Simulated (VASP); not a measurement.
HfS2 (1T layered) is relaxed at rising pressure, each step from the one before. Symmetry mostly holds the structure type, and other phases were not tried. The mesh follows the cell, and a change of mesh leaves a small step in the series.

```cif
data_HfS2
_chemical_formula_sum 'Hf1 S2'
_space_group_name_H-M_alt 'P-3m1'
_space_group_IT_number 164
_space_group_name_Hall '-P 3 2"'
_cell_length_a 3.58871
_cell_length_b 3.58871
_cell_length_c 5.90745
_cell_angle_alpha 90.000
_cell_angle_beta 90.000
_cell_angle_gamma 120.000
loop_
_atom_site_label
_atom_site_type_symbol
_atom_site_symmetry_multiplicity
_atom_site_Wyckoff_symbol
_atom_site_fract_x
_atom_site_fract_y
_atom_site_fract_z
_atom_site_occupancy
Hf1 Hf 1 a 0.00000 0.00000 0.00000 1
S1 S 2 d 0.33333 0.66667 0.24477 1
```

The numbers are results of PBEsol GGA, VASP's PBE PAW potentials (set 64) (plane waves; VASP), not measurements. Run with 500 eV cut-off, Γ-centred meshes as listed, Gaussian smearing of 0.05 eV at 0 and 5 GPa and first-order Methfessel–Paxton smearing of 0.1 eV from 10 GPa on, potentials Hf_pv S.

Without a dispersion term in the relaxation, distances and binding between the weakly bound layers, chains or molecules are unreliable, and so is what depends on them.

```csv
P (GPa),V (Å³/atom),H − H(0) (eV/atom),space group,k-mesh
0,21.96,0.000,P-3m1,7×7×4
5,…,…,P-3m1,7×7×4
10,…,…,P-3m1,10×10×6
30,15.52,3.314,P-3m1,11×11×6
45,14.23,4.704,P-3m1,11×11×6
```

Task: Complete the blanks.

Result: 
- 10, V (Å³/atom): 18.23
- 10, H − H(0) (eV/atom): 1.224
- 5, V (Å³/atom): 19.44
- 5, H − H(0) (eV/atom): 0.639

Pressures at which the relaxation failed are left out.

The compound is HfS2 in the 1T layered structure.
